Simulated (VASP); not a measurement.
Band gaps of MnHO₂ (space group Cm) from VASP (PAW), without and with spin-orbit coupling. Semilocal levels are at their own relaxed cell, hybrids and mBJ at PBE's; 0.00 means no gap at that level. Without a dispersion term in the relaxation, distances and binding between the weakly bound layers, chains or molecules are unreliable, and so is what depends on them. The calculated cell holds one Mn atom, so the order is ferromagnetic. Other spin orders were not tried in this run. The run has a spin-polarised start.

The cell of the PBEsol run:

```cif
data_H2Mn2O4
_chemical_formula_sum 'Mn2 H2 O4'
_space_group_name_H-M_alt 'Cm'
_space_group_IT_number 8
_space_group_name_Hall 'C -2y'
_cell_length_a 5.66396
_cell_length_b 2.87008
_cell_length_c 4.69728
_cell_angle_alpha 90.000
_cell_angle_beta 107.393
_cell_angle_gamma 90.000
loop_
_space_group_symop_operation_xyz
  'x, y, z'
  'x, -y, z'
  'x+1/2, y+1/2, z'
  'x+1/2, -y+1/2, z'
loop_
_atom_site_label
_atom_site_type_symbol
_atom_site_symmetry_multiplicity
_atom_site_Wyckoff_symbol
_atom_site_fract_x
_atom_site_fract_y
_atom_site_fract_z
_atom_site_occupancy
Mn1 Mn 2 a 0.02204 0.00000 0.97969 1
H1 H 2 a 0.01884 0.50000 0.45815 1
O1 O 2 a 0.44592 0.00000 0.21516 1
O2 O 2 a 0.10614 0.50000 0.76223 1
```
(The calculation used a cell of 4 atoms; values per cell refer to that cell.)

```
level   gap without SOC (eV)  gap with SOC (eV)  shift (eV)
------  --------------------  -----------------  ----------
PBEsol                 0.265         (withheld)  (withheld)
```

Task: Complete the blanks.

Result: 
- PBEsol, gap with SOC (eV): 0.265
- PBEsol, shift (eV): 0.00 (spin-orbit coupling leaves the gap practically unchanged)

Only levels that ran to the end are used. Left out are those held back, those with too coarse a band path, GW runs whose mesh misses a band edge, hybrids' fits of cells that aren't cubic and levels without matching references; a question may draw on a part of the rest.

The structure comes from a computed database's MnHO2 entry (Cm); how it stands against other phases isn't given here. It was relaxed first. Symmetry was kept, so distortions that lower it aren't found.
